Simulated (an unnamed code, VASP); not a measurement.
# Cross-check of HfTeS between VASP and the unnamed code

One calculation is typed for both programs; each brings its own data sets. How far apart do they land? The cell is taken from a series of runs on this material, whose earlier steps may have relaxed, scaled, displaced or heated it; both programs get it as it stands.

Program: the unnamed code. Level of theory: plane waves, with VASP 6.6.1 beside it; PBEsol. Results are calculated unless marked as measured.

### Step 1. The starting structure

The cell holds 3 atoms: 1 Hf, 1 S and 1 Te. Cell: a = 3.884 Å, b = 3.884 Å, c = 30.000 Å, α = 90.0°, β = 90.0°, γ = 120.0°. Vacuum lies along c.

Coordinates:

```xyz
3
Lattice="3.8838 0.0000 0.0000 -1.9419 3.3634 0.0000 0.0000 0.0000 30.0000" Properties=species:S:1:pos:R:3
Hf    0.0000    0.0000   10.1734
S     0.0000    2.2423   11.3906
Te    1.9419    1.1211    8.3360
```

### Step 2. VASP: zone-centre phonons, PBEsol

Second derivatives magnify differences that forces hide, and they need a tight electronic threshold.

Lines of VASP's logs that name or quote its potential files are left out.

Contents of INCAR:

```
SYSTEM = HfTeS
PREC = Accurate
ENCUT = 500
EDIFF = 1E-08
NELM = 120
ISMEAR = 1
SIGMA = 0.2
LREAL = .FALSE.
ALGO = Normal
GGA = PS
NBANDS = 17
LASPH = .TRUE.
LORBIT = 11
LWAVE = .FALSE.
LCHARG = .FALSE.
ISIF = 2
IBRION = 8
GGA_COMPAT = .FALSE.
EFERMI = MIDGAP
NELMDL = -8
KPAR = 2
```

Contents of POSCAR:

```
HfTeS
1.0
    3.8837735096      0.0000000000      0.0000000000
   -1.9418867548      3.3634465218      0.0000000000
    0.0000000000      0.0000000000     30.0000000000
Hf S Te
1 1 1
Direct
    0.0000000000      0.0000000000      0.3391140788
    0.3333333333      0.6666666667      0.3796867813
    0.6666666667      0.3333333333      0.2778658064
```

Contents of KPOINTS:

```
Automatic mesh
0
Gamma
15 15 1
0 0 0
```

Potentials, in the order of the species: Hf_pv, S and Te (PBE family, release 64).

Launch:

```bash
mpirun -np 2 vasp_std
```

Numbers of over 12 decimals in the logs are rounded to 6 here.

Log:

```text
[banner, memory and clock lines left out]
running    2 mpi-ranks, on    1 nodes
 distrk:  each k-point on    1 cores,    2 groups
 distr:  one band on    1 cores,    1 groups

 POSCAR found type information on POSCAR HfS Te
 POSCAR found :  3 types and       3 ions
|                                                                             |
|               ----> ADVICE to this user running VASP <----                  |
|                                                                             |
|     You enforced a specific xc type in the INCAR file but a different       |
|     [... a line on the potential file left out ...]
|     I HOPE YOU KNOW WHAT YOU ARE DOING!                                     |
|                                                                             |

 LDA part: xc-table for (Slater+PW92), standard interpolation
 POSCAR, INCAR and KPOINTS ok, starting setup
 FFT: planning ... GRIDC
 FFT: planning ... GRID_SOFT
 FFT: planning ... GRID
 WAVECAR not read
 entering main loop
       N       E                     dE             d eps       ncg     rms          rms(c)
DAV:   1     0.102014122657E+03    0.10201E+03   -0.85767E+03  1150   0.863E+02
DAV:   2    -0.990907957251E+01   -0.11192E+03   -0.10911E+03  1218   0.154E+02
DAV:   3    -0.230501825829E+02   -0.13141E+02   -0.13092E+02  1354   0.528E+01
DAV:   4    -0.233138190910E+02   -0.26364E+00   -0.26217E+00  1428   0.899E+00
DAV:   5    -0.233181353802E+02   -0.43163E-02   -0.53344E-02  1443   0.109E+00
DAV:   6    -0.233182304270E+02   -0.95047E-04   -0.95041E-04  1420   0.123E-01
DAV:   7    -0.233182316878E+02   -0.12607E-05   -0.12604E-05  1444   0.136E-02
DAV:   8    -0.233182317075E+02   -0.19706E-07   -0.19654E-07  1412   0.160E-03    0.439E+01
DAV:   9    -0.219664103277E+02    0.13518E+01   -0.43574E+00  1044   0.918E+00    0.319E+01
DAV:  10    -0.219218614469E+02    0.44549E-01   -0.16322E+00  1200   0.702E+00    0.830E+00
DAV:  11    -0.218543434967E+02    0.67518E-01   -0.29507E-01  1171   0.312E+00    0.163E+00
DAV:  12    -0.218521570258E+02    0.21865E-02   -0.41784E-02  1241   0.109E+00    0.340E-01
DAV:  13    -0.218518670906E+02    0.28994E-03   -0.37134E-03  1267   0.342E-01    0.211E-01
DAV:  14    -0.218517064981E+02    0.16059E-03   -0.46184E-04  1310   0.125E-01    0.120E-01
[...]
DAV:  26    -0.218523646668E+02   -0.52013E-06   -0.36377E-09  1088   0.310E-04    0.730E-04
DAV:  27    -0.218523657129E+02   -0.10462E-05   -0.11888E-08   957   0.350E-04    0.149E-04
DAV:  28    -0.218523661130E+02   -0.40005E-06   -0.24586E-09  1064   0.198E-04    0.141E-04
DAV:  29    -0.218523663803E+02   -0.26727E-06   -0.19649E-09   948   0.139E-04    0.187E-04
DAV:  30    -0.218523664359E+02   -0.55632E-07    0.14449E-10  1082   0.629E-05    0.505E-05
DAV:  31    -0.218523664550E+02   -0.19150E-07    0.31732E-10   874   0.327E-05    0.351E-05
DAV:  32    -0.218523664657E+02   -0.10693E-07    0.36806E-10   811   0.217E-05    0.786E-06
DAV:  33    -0.218523664706E+02   -0.48340E-08    0.37369E-10   805   0.153E-05
   1 F= -.21852366E+02 E0= -.21853683E+02  d E =0.394822E-02
 Linear response reoptimize wavefunctions to high precision
DAV:   1    -0.218523664715E+02   -0.91813E-09    0.39275E-10   909   0.659E-06
DAV:   2    -0.218523664715E+02    0.37289E-10    0.38462E-10   607   0.260E-06
 Linear response DOF=           6
 Linear response progress:
  Degree of freedom:   1/  6
       N       E                     dE             d eps       ncg     rms          rms(c)
RMM:   1    -0.219309903836E+00   -0.21931E+00    0.42208E+00  4022   0.130E+01
RMM:   2    -0.224851122412E+00   -0.55412E-02   -0.41458E-02  5841   0.132E+00    0.589E-01
RMM:   3    -0.224491252435E+00    0.35987E-03   -0.22072E-03  8361   0.230E-01    0.236E-01
RMM:   4    -0.224123715299E+00    0.36754E-03   -0.20448E-04  8214   0.783E-02    0.155E-01
[...]
RMM:   4    -0.269985798439E+00    0.38986E-03   -0.27104E-04  2019   0.882E-02    0.189E-01
RMM:   5    -0.269591269316E+00    0.39453E-03   -0.10871E-04  1931   0.564E-02    0.248E-02
RMM:   6    -0.269556640334E+00    0.34629E-04   -0.16829E-05  2249   0.191E-02    0.119E-02
RMM:   7    -0.269564435467E+00   -0.77951E-05   -0.21264E-06  2012   0.556E-03    0.105E-02
RMM:   8    -0.269578922485E+00   -0.14487E-04    0.25422E-06  1964   0.317E-03    0.760E-03
RMM:   9    -0.269581486087E+00   -0.25636E-05    0.22745E-06  1889   0.256E-03    0.385E-03
RMM:  10    -0.269581327012E+00    0.15908E-06    0.13395E-06  2170   0.960E-04    0.997E-04
RMM:  11    -0.269581075770E+00    0.25124E-06    0.80182E-07  2117   0.426E-04    0.600E-04
RMM:  12    -0.269580412924E+00    0.66285E-06    0.15747E-07  1779   0.131E-03    0.396E-04
RMM:  13    -0.269580026729E+00    0.38619E-06    0.34483E-07  2021   0.641E-04    0.131E-03
RMM:  14    -0.269580482078E+00   -0.45535E-06   -0.15768E-07  1989   0.367E-04    0.152E-03
RMM:  15    -0.269581565621E+00   -0.10835E-05    0.70053E-09  1953   0.513E-04    0.835E-04
RMM:  16    -0.269581659990E+00   -0.94370E-07    0.15170E-07  1989   0.282E-04    0.353E-04
RMM:  17    -0.269581367237E+00    0.29275E-06    0.77933E-08  2067   0.233E-04    0.521E-04
RMM:  18    -0.269581282196E+00    0.85041E-07    0.25446E-08  2019   0.184E-04    0.316E-04
[...]
RMM:  12    -0.106012922909E+00    0.25590E-07   -0.20932E-07  7649   0.127E-04    0.546E-05
RMM:  13    -0.106012882470E+00    0.40439E-07   -0.23683E-07  7082   0.123E-04    0.163E-05
RMM:  14    -0.106012883452E+00   -0.98218E-09   -0.27726E-07  7627   0.107E-04    0.494E-06
RMM:  15    -0.106012880260E+00    0.31919E-08   -0.25008E-07  6240   0.103E-04    0.121E-06
RMM:  16    -0.106012880716E+00   -0.45593E-09   -0.24966E-07  3873   0.102E-04    0.339E-06
RMM:  17    -0.106012876936E+00    0.37802E-08   -0.24654E-07  3550   0.102E-04    0.262E-07
RMM:  18    -0.106012876612E+00    0.32393E-09   -0.24823E-07  3224   0.102E-04    0.630E-08
 first order change of Fermi-energy   0.19012E-03
 force on displaced ion       2 direction 1 :  -4.988   0.001   0.001
 Linear response progress:
  Degree of freedom:   4/  6
       N       E                     dE             d eps       ncg     rms          rms(c)
RMM:   1    -0.137353782278E+00   -0.13735E+00    0.38789E-02  2280   0.177E+00
RMM:   2    -0.136407130712E+00    0.94665E-03   -0.31306E-03  1548   0.306E-01    0.403E-01
RMM:   3    -0.136364601904E+00    0.42529E-04   -0.52977E-04  1628   0.103E-01    0.227E-01
RMM:   4    -0.136471082921E+00   -0.10648E-03   -0.18073E-04  1701   0.510E-02    0.362E-02
RMM:   5    -0.136420819380E+00    0.50264E-04   -0.13847E-05  1628   0.173E-02    0.221E-02
RMM:   6    -0.136389146096E+00    0.31673E-04   -0.19839E-06  1648   0.623E-03    0.860E-03
RMM:   7    -0.136385446368E+00    0.36997E-05   -0.61308E-07  1670   0.291E-03    0.139E-03
RMM:   8    -0.136389614706E+00   -0.41683E-05   -0.34597E-07  1682   0.134E-03    0.121E-03
RMM:   9    -0.136385728801E+00    0.38859E-05   -0.23107E-07  1669   0.112E-03    0.657E-04
RMM:  10    -0.136383791475E+00    0.19373E-05   -0.33169E-07  1622   0.472E-04    0.328E-04
RMM:  11    -0.136381500020E+00    0.22915E-05   -0.57076E-07  1730   0.699E-04    0.136E-04
RMM:  12    -0.136381201767E+00    0.29825E-06   -0.10229E-06  1772   0.432E-04    0.607E-05
RMM:  13    -0.136380821317E+00    0.38045E-06   -0.10673E-06  1774   0.346E-04    0.667E-05
RMM:  14    -0.136380805587E+00    0.15729E-07   -0.11808E-06  1806   0.278E-04    0.159E-05
[...]
RMM:  19    -0.136380790711E+00    0.47201E-08   -0.12028E-06  1604   0.160E-04    0.157E-06
RMM:  20    -0.136380796026E+00   -0.53152E-08   -0.11882E-06  1543   0.159E-04    0.647E-07
RMM:  21    -0.136380796587E+00   -0.56107E-09   -0.11848E-06  1363   0.156E-04    0.855E-07
RMM:  22    -0.136380794646E+00    0.19410E-08   -0.11813E-06  1448   0.156E-04    0.238E-07
RMM:  23    -0.136380793690E+00    0.95619E-09   -0.11852E-06  1197   0.155E-04    0.320E-07
RMM:  24    -0.136380793446E+00    0.24459E-09   -0.11815E-06  1111   0.155E-04    0.229E-07
RMM:  25    -0.136380793644E+00   -0.19800E-09   -0.11843E-06  1157   0.155E-04    0.117E-07
RMM:  26    -0.136380793983E+00   -0.33925E-09   -0.11812E-06   917   0.155E-04    0.936E-08
 first order change of Fermi-energy  -0.17957E+01
 force on displaced ion       2 direction 3 :   0.000  -0.000  -7.252
 Linear response progress:
  Degree of freedom:   5/  6
       N       E                     dE             d eps       ncg     rms          rms(c)
RMM:   1    -0.422724631989E-01   -0.42272E-01    0.33546E-02  9454   0.892E-01
RMM:   2    -0.432460587959E-01   -0.97360E-03   -0.18753E-03  7265   0.200E-01    0.244E-01
RMM:   3    -0.433411774236E-01   -0.95119E-04   -0.18642E-04  6766   0.696E-02    0.152E-01
RMM:   4    -0.435510148714E-01   -0.20984E-03   -0.76545E-05  6642   0.470E-02    0.110E-02
RMM:   5    -0.435247651307E-01    0.26250E-04   -0.54139E-06  7110   0.116E-02    0.636E-03
RMM:   6    -0.435131434696E-01    0.11622E-04   -0.94988E-07  6979   0.471E-03    0.195E-03
RMM:   7    -0.435145079902E-01   -0.13645E-05    0.12647E-09  7282   0.146E-03    0.131E-03
RMM:   8    -0.435126385370E-01    0.18695E-05   -0.20641E-08  6978   0.624E-04    0.422E-04
RMM:   9    -0.435128177160E-01   -0.17918E-06   -0.82604E-08  7595   0.249E-04    0.187E-04
RMM:  10    -0.435128935524E-01   -0.75836E-07   -0.54011E-08  7351   0.134E-04    0.406E-05
RMM:  11    -0.435128328022E-01    0.60750E-07   -0.13066E-08  7456   0.801E-05    0.133E-05
RMM:  12    -0.435128138533E-01    0.18949E-07   -0.33753E-08  7292   0.666E-05    0.333E-06
RMM:  13    -0.435128094173E-01    0.44360E-08   -0.36923E-08  7160   0.616E-05    0.994E-07
 first order change of Fermi-energy   0.23668E-03
 force on displaced ion       3 direction 1 :  -2.832  -0.000  -0.001
 Linear response progress:
  Degree of freedom:   6/  6
       N       E                     dE             d eps       ncg     rms          rms(c)
RMM:   1    -0.777332543021E-01   -0.77733E-01    0.52435E-02  2226   0.926E-01
RMM:   2    -0.781160977587E-01   -0.38284E-03   -0.23298E-03  1744   0.229E-01    0.456E-01
RMM:   3    -0.780379673114E-01    0.78130E-04   -0.25823E-04  1586   0.797E-02    0.278E-01
RMM:   4    -0.780775168287E-01   -0.39550E-04   -0.80401E-05  1523   0.411E-02    0.415E-02
RMM:   5    -0.780704568786E-01    0.70600E-05   -0.11498E-05  1605   0.171E-02    0.132E-02
RMM:   6    -0.780595343202E-01    0.10923E-04   -0.13122E-06  1659   0.555E-03    0.625E-03
RMM:   7    -0.780558118903E-01    0.37224E-05   -0.40239E-07  1727   0.240E-03    0.241E-03
RMM:   8    -0.780599923238E-01   -0.41804E-05   -0.72120E-08  1621   0.117E-03    0.187E-03
RMM:   9    -0.780612103409E-01   -0.12180E-05   -0.26917E-08  1713   0.492E-04    0.928E-04
RMM:  10    -0.780616020677E-01   -0.39173E-06   -0.45849E-08  1650   0.412E-04    0.252E-04
RMM:  11    -0.780627307722E-01   -0.11287E-05   -0.24241E-08  1657   0.253E-04    0.202E-04
RMM:  12    -0.780631978810E-01   -0.46711E-06    0.12309E-08  1718   0.197E-04    0.114E-04
RMM:  13    -0.780640333191E-01   -0.83544E-06    0.13069E-08  1848   0.305E-04    0.966E-05
RMM:  14    -0.780640672677E-01   -0.33949E-07   -0.11727E-07  1827   0.135E-04    0.506E-05
RMM:  15    -0.780641226352E-01   -0.55367E-07   -0.17347E-07  1778   0.729E-05    0.239E-05
RMM:  16    -0.780641004367E-01    0.22199E-07   -0.14497E-07  1840   0.843E-05    0.287E-05
RMM:  17    -0.780640989065E-01    0.15302E-08   -0.10459E-07  1675   0.505E-05    0.847E-06
RMM:  18    -0.780640960377E-01    0.28688E-08   -0.98630E-08  1758   0.588E-05    0.960E-06
 first order change of Fermi-energy  -0.38655E+00
 force on displaced ion       3 direction 3 :   0.000  -0.000  -8.832
 Linear response finished
```

OUTCAR, selected parts (step 2):

```text
ion  position               nearest neighbor table
   1  0.000  0.000  0.339-   2 2.55   2 2.55   2 2.55   3 2.90   3 2.90   3 2.90
   2  0.333  0.667  0.380-   1 2.55   1 2.55   1 2.55
   3  0.667  0.333  0.278-   1 2.90   1 2.90   1 2.90

  LATTYP: Found a hexagonal cell.
 ALAT       =     3.8837735096
 C/A-ratio  =     7.7244463216

 Subroutine GETGRP returns: Found  6 space group operations
 (whereof  6 operations were pure point group operations)

The static configuration has the point symmetry C_3v.

 Found     27 irreducible k-points:

   k-points           NKPTS =     27   k-points in BZ     NKDIM =     27   number of bands    NBANDS=     17

   dimension x,y,z NGX =    28 NGY =   28 NGZ =  224
   dimension x,y,z NGXF=    56 NGYF=   56 NGZF=  448

   ENCUT  =  500.0 eV  36.75 Ry    6.06 a.u.   7.08  7.08 54.70*2*pi/ulx,y,z

   NELECT =      22.0000    total number of electrons

 k-points in reciprocal lattice and weights: Automatic mesh
   0.00000000  0.00000000  0.00000000       0.004
   0.06666667  0.00000000  0.00000000       0.027
   0.13333333 -0.00000000  0.00000000       0.027
   0.20000000  0.00000000  0.00000000       0.027
   0.26666667 -0.00000000  0.00000000       0.027
   0.33333333  0.00000000  0.00000000       0.027
   0.40000000 -0.00000000  0.00000000       0.027
   0.46666667 -0.00000000  0.00000000       0.027
   0.06666667  0.06666667  0.00000000       0.027
[...]
0.33333333  0.26666667  0.00000000       0.053
   0.33333333  0.33333333  0.00000000       0.009

 average (electrostatic) potential at core
       1 -46.1987       2 -94.7136       3 -96.5180

  Total       -2.1834429     -2.1834429     -0.0931173     -0.0000000      0.0000000      0.0000000
  in kB       -8.9267370     -8.9267370     -0.3806985     -0.0000000      0.0000000      0.0000000
  external PRESSURE =      -6.0780575 kB  Pullay stress =       0.0000000 kB

  energy-cutoff  :      500.00
  volume of cell :      391.89
      direct lattice vectors                 reciprocal lattice vectors
     3.883773510  0.000000000  0.000000000     0.257481544  0.148657039  0.000000000
    -1.941886755  3.363446522  0.000000000     0.000000000  0.297314078  0.000000000
     0.000000000  0.000000000 30.000000000     0.000000000  0.000000000  0.033333333

 POSITION                                       TOTAL-FORCE (eV/Angst)
 -----------------------------------------------------------------------------------
      0.00000      0.00000     10.17342        -0.000000      0.000000      0.020977
     -0.00000      2.24230     11.39060        -0.000000      0.000000     -0.038358
      1.94189      1.12115      8.33597         0.000000     -0.000000      0.017381
 -----------------------------------------------------------------------------------
    total drift:                                0.000000     -0.000000      0.000176

 Eigenvectors and eigenvalues of the dynamical matrix
 ----------------------------------------------------

   1 f  =    7.978926 THz    50.133070 2PiTHz  266.148320 cm-1    32.998171 meV
             X         Y         Z           dx          dy          dz
      0.000000  0.000000 10.173422    -0.000000    0.000000   -0.398987
     -0.000000  2.242298 11.390603    -0.000000   -0.000000    0.916879
      1.941887  1.121149  8.335974     0.000000    0.000000    0.011912

   2 f  =    6.481624 THz    40.725245 2PiTHz  216.203708 cm-1    26.805831 meV
             X         Y         Z           dx          dy          dz
      0.000000  0.000000 10.173422    -0.246562   -0.000001    0.000000
     -0.000000  2.242298 11.390603     0.951269    0.000003    0.000000
      1.941887  1.121149  8.335974    -0.185188   -0.000001    0.000000

   3 f  =    6.481624 THz    40.725245 2PiTHz  216.203708 cm-1    26.805831 meV
             X         Y         Z           dx          dy          dz
      0.000000  0.000000 10.173422    -0.000001    0.246562    0.000000
     -0.000000  2.242298 11.390603     0.000003   -0.951269   -0.000000
      1.941887  1.121149  8.335974    -0.000001    0.185188   -0.000000

   4 f  =    5.212845 THz    32.753269 2PiTHz  173.881780 cm-1    21.558583 meV
             X         Y         Z           dx          dy          dz
      0.000000  0.000000 10.173422    -0.000000    0.000000    0.559770
     -0.000000  2.242298 11.390603    -0.000000   -0.000000    0.253836
      1.941887  1.121149  8.335974     0.000000   -0.000000   -0.788812

   5 f  =    2.603972 THz    16.361241 2PiTHz   86.859169 cm-1    10.769160 meV
             X         Y         Z           dx          dy          dz
      0.000000  0.000000 10.173422    -0.642025   -0.000004    0.000000
     -0.000000  2.242298 11.390603    -0.017191   -0.000000   -0.000000
      1.941887  1.121149  8.335974     0.766491    0.000005    0.000000

   6 f  =    2.603972 THz    16.361241 2PiTHz   86.859169 cm-1    10.769160 meV
             X         Y         Z           dx          dy          dz
      0.000000  0.000000 10.173422     0.000004   -0.642025   -0.000000
     -0.000000  2.242298 11.390603     0.000000   -0.017191   -0.000000
      1.941887  1.121149  8.335974    -0.000005    0.766491   -0.000000

   7 f/i=    0.002308 THz     0.014504 2PiTHz    0.076998 cm-1     0.009546 meV
             X         Y         Z           dx          dy          dz
      0.000000  0.000000 10.173422    -0.000000    0.000000   -0.726269
     -0.000000  2.242298 11.390603    -0.000000    0.000000   -0.308058
      1.941887  1.121149  8.335974    -0.000000    0.000000   -0.614519

   8 f/i=    0.002354 THz     0.014790 2PiTHz    0.078516 cm-1     0.009735 meV
             X         Y         Z           dx          dy          dz
      0.000000  0.000000 10.173422    -0.383461   -0.616417   -0.000000
     -0.000000  2.242298 11.390603    -0.162628   -0.261426   -0.000000
      1.941887  1.121149  8.335974    -0.324840   -0.522183   -0.000000

   9 f/i=    0.002354 THz     0.014790 2PiTHz    0.078516 cm-1     0.009735 meV
             X         Y         Z           dx          dy          dz
      0.000000  0.000000 10.173422     0.616417   -0.383461   -0.000000
     -0.000000  2.242298 11.390603     0.261426   -0.162628   -0.000000
      1.941887  1.121149  8.335974     0.522183   -0.324840   -0.000000

 ELASTIC MODULI CONTR FROM IONIC RELAXATION (kBar)
 Direction    XX          YY          ZZ          XY          YZ          ZX
 --------------------------------------------------------------------------------
 XX         -80.5335    -54.6553   -108.2274     -0.0000     36.4698      0.0000
 YY         -54.6553    -80.5335   -108.2274     -0.0000    -36.4698      0.0000
 ZZ        -108.2274   -108.2274   -189.1849     -0.0000      0.0000      0.0000
 XY          -0.0000     -0.0000     -0.0000    -12.9391     -0.0000     33.2532
 YZ          36.4698    -36.4698      0.0000     -0.0000   -111.8178      0.0000
 ZX           0.0000      0.0000      0.0000     33.2532      0.0000    -88.3612
 --------------------------------------------------------------------------------
```

Harder data sets than Hf_pv exist (the GW ones), and pressures, volumes and forces can shift noticeably with them.

(Continued in part 2 of 2.)

[Lines on the potential files, build, host, timing and source positions are cut from VASP's logs without a mark.]

[Logs are printed without paths, hosts, clocks, repeated set-up lines and the standing remarks that a program may print on its own settings, such as how far it seeks lower states.]

[Hosts, paths, dates, database ids (printed as entryN), source tags and the programs' standing remarks are cut or masked in the printed files.]

[VASP runs that did not converge can be left out without a line of their own.]
